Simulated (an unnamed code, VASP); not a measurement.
# ZrPtSe2S2 (1T-PtSe2 under 1T-ZrS2, AB): VASP beside the unnamed code, part 2 of 2

Aim: how closely do two programs agree when they are given the same cell, functional and k mesh? The structure shown is the end of the unnamed-code relaxation below.

VASP 6.6.1 and the unnamed code.

So far: Starting point; the unnamed code: relaxation, PBE with D3(BJ); VASP: single point, PBE with D3(BJ).

## (3) VASP: single point, PBE with D3(BJ) (continued)

Level of this step: PBE with D3(BJ); plane waves and PAW (Se, Pt, S, Zr_sv) (VASP).

Numbers of over 12 decimals in the logs are rounded to 6 here.

OUTCAR, selected parts (step 3):

```text
ion  position               nearest neighbor table
   1  0.667  0.333  0.217-   3 2.51   3 2.51   3 2.51
   2  0.333  0.667  0.282-   3 2.51   3 2.51   3 2.51
   3  0.000  0.000  0.249-   2 2.51   2 2.51   2 2.51   1 2.51   1 2.51   1 2.51
   4  0.000  0.000  0.354-   6 2.57   6 2.57   6 2.57
   5  0.667  0.333  0.425-   6 2.57   6 2.57   6 2.57
   6  0.333  0.667  0.389-   4 2.57   4 2.57   4 2.57   5 2.57   5 2.57   5 2.57

  LATTYP: Found a hexagonal cell.
 ALAT       =     3.6777649384
 C/A-ratio  =    11.0765762714

 Subroutine GETGRP returns: Found  6 space group operations
 (whereof  6 operations were pure point group operations)

The static configuration has the point symmetry C_3v.

 Found     19 irreducible k-points:

   k-points           NKPTS =     19   k-points in BZ     NKDIM =     19   number of bands    NBANDS=     29

   dimension x,y,z NGX =    24 NGY =   24 NGZ =  270
   dimension x,y,z NGXF=    48 NGYF=   48 NGZF=  540

   ENCUT  =  400.0 eV  29.40 Ry    5.42 a.u.   6.00  6.00 66.43*2*pi/ulx,y,z

   NELECT =      46.0000    total number of electrons

 k-points in reciprocal lattice and weights: Automatic mesh
   0.00000000  0.00000000  0.00000000       0.007
   0.08333333  0.00000000  0.00000000       0.042
   0.16666667  0.00000000  0.00000000       0.042
   0.25000000  0.00000000  0.00000000       0.042
   0.33333333  0.00000000  0.00000000       0.042
   0.41666667  0.00000000  0.00000000       0.042
   0.50000000  0.00000000  0.00000000       0.021
   0.08333333  0.08333333  0.00000000       0.042
   0.16666667  0.08333333  0.00000000       0.083
[...]
0.33333333  0.25000000  0.00000000       0.083
   0.33333333  0.33333333  0.00000000       0.014

 dipolmoment           0.000000      0.000000      0.010197 electrons x Angstroem

 average (electrostatic) potential at core
       1 -60.8317       2 -60.8679       3 -76.9007       4 -93.7363       5 -93.6747
       6 -87.2301

 E-fermi :  -2.4060

 k-point     1 :       0.0000    0.0000    0.0000
  band No.  band energies     occupation
    ...
     19      -3.4380      2.00000
     20      -3.4380      2.00000
     21      -3.0419      1.99999
     22      -2.7076      1.99521
     23      -2.7076      1.99521
     24      -1.7084      0.00000
     25      -1.7084      0.00000
     26      -0.7342      0.00000
     27       0.2427      0.00000
     28       0.2427      0.00000
    ...

 k-point     2 :       0.0833    0.0000    0.0000
  band No.  band energies     occupation
    ...
     19      -3.8930      2.00000
     20      -3.6351      2.00000
     21      -3.0484      1.99999
     22      -2.7026      1.99471
     23      -2.6697      1.98981
     24      -1.6353      0.00000
     25      -1.4657      0.00000
     26      -0.6393      0.00000
     27      -0.2428      0.00000
     28       0.1253      0.00000
    ...

 k-point     3 :       0.1667    0.0000    0.0000
  band No.  band energies     occupation
    ...
     19      -3.9952      2.00000
     20      -3.9487      2.00000
     21      -3.0248      1.99999
     22      -2.7709      1.99865
     23      -2.7300      1.99693
     24      -1.6839      0.00000
     25      -1.0738      0.00000
     26      -0.9888      0.00000
     27      -0.3303      0.00000
     28      -0.0865      0.00000
    ...

 Edisp (eV)   -1.97859

  Total      -0.05918    -0.05918    -0.03506     0.00000     0.00000     0.00000
  in kB      -0.19871    -0.19871    -0.11772     0.00000     0.00000     0.00000
  external pressure =       -0.17 kB  Pullay stress =        0.00 kB

  energy-cutoff  :      400.00
  volume of cell :      477.19
      direct lattice vectors                 reciprocal lattice vectors
     3.677764938  0.000000000  0.000000000     0.271904272  0.156984005  0.000000000
    -1.838882469  3.185037866  0.000000000     0.000000000  0.313968010  0.000000000
     0.000000000  0.000000000 40.737043848     0.000000000  0.000000000  0.024547682

 POSITION                                       TOTAL-FORCE (eV/Angst)
 -----------------------------------------------------------------------------------
      1.83888      1.06168      8.82194         0.000000      0.000000     -0.001781
     -0.00000      2.12336     11.49837         0.000000     -0.000000     -0.001295
      0.00000      0.00000     10.16352         0.000000     -0.000000      0.002204
      0.00000      0.00000     14.42301         0.000000     -0.000000     -0.008202
      1.83888      1.06168     17.30898         0.000000     -0.000000      0.011757
     -0.00000      2.12336     15.86511        -0.000000      0.000000     -0.002683
 -----------------------------------------------------------------------------------
    total drift:                                0.000000     -0.000000     -0.000139

  FREE ENERGIE OF THE ION-ELECTRON SYSTEM (eV)
  ---------------------------------------------------
  free  energy   TOTEN  =       -37.6255459322 eV

  energy  without entropy=      -37.6246621054  energy(sigma->0) =      -37.62510402

 vacuum level on the upper side and lower side of the slab         3.059         2.901

 total charge
# of ion       s       p       d       tot
------------------------------------------
    1        1.477   2.255   0.057   3.790
    2        1.481   2.250   0.060   3.791
    3        0.682   0.709   8.006   9.396
    4        1.345   2.415   0.000   3.760
    5        1.344   2.414   0.000   3.758
    6        2.172   6.022   1.434   9.628
--------------------------------------------------
tot          8.501  16.065   9.556  34.122

[... 3 further parts left out ...]
```

## (4) Side by side

Known differences besides the potentials themselves: the unnamed code cuts the interaction across the vacuum, VASP repeats the sheet with a dipole correction (LDIPOL); the data sets hold 74 valence electrons in the unnamed code (on its default PAW (the set named soft_2) files) and 46 in VASP; the cutoff is 420 eV in the unnamed code and 400 eV in VASP. Total energies have different zeros and are not compared.

Compared:

| quantity | unnamed code | VASP | difference |
| --- | --- | --- | --- |
| gap on the k mesh (eV) | 0.460 | 0.463 | -0.003 |

The largest component of a force difference here is 11 meV/Å. A gap on the mesh is an upper bound, since the band edges may lie between its points; neither run holds spin-orbit coupling, which can move the band edges of a compound of Pt. Where the cell holds vacuum, a pressure given here is an average over it and none of the material.

## (5) Outcome

| Item | Value |
| --- | --- |
| difference in gap on the k mesh (single point, PBE with D3(BJ)) | -0.0034 eV |

What this shows: The difference in gap on the k mesh is -0.0034 eV (single point, PBE with D3(BJ)), within the 0.08 eV picked in this series as the mark of a large difference. The data sets hold unlike numbers of valence electrons (74 in the unnamed code and 46 in VASP), so part of the differences may come from the potentials. How closely two codes agree says nothing of how well the functional describes the real material.

Measured cost of the runs behind these results (ZrPtSe2S2, 6 atoms, k-mesh 12×12×1), on shared hosts:

| program | run | level | cutoff | hardware | wall time |
| --- | --- | --- | --- | --- | --- |
| VASP | SCF | PBE+D3(BJ) | 400 eV | 2 MPI ranks of Intel Xeon Platinum 8375C at 2.90GHz (Ice Lake) | not given |
| unnamed code | cell relaxation | PBE-D3(BJ) | 420 eV | 4 threads of Arm Neoverse V2 | 2.1 min |

[Lines on the potential files, build, host, timing and source positions are cut from VASP's logs without a mark.]

[Logs are printed without paths, hosts, clocks, repeated set-up lines and the standing remarks that a program may print on its own settings, such as how far it seeks lower states.]

[Hosts, paths, dates, database ids (printed as entryN), source tags and the programs' standing remarks are cut or masked in the printed files.]

[VASP runs that did not converge can be left out without a line of their own.]
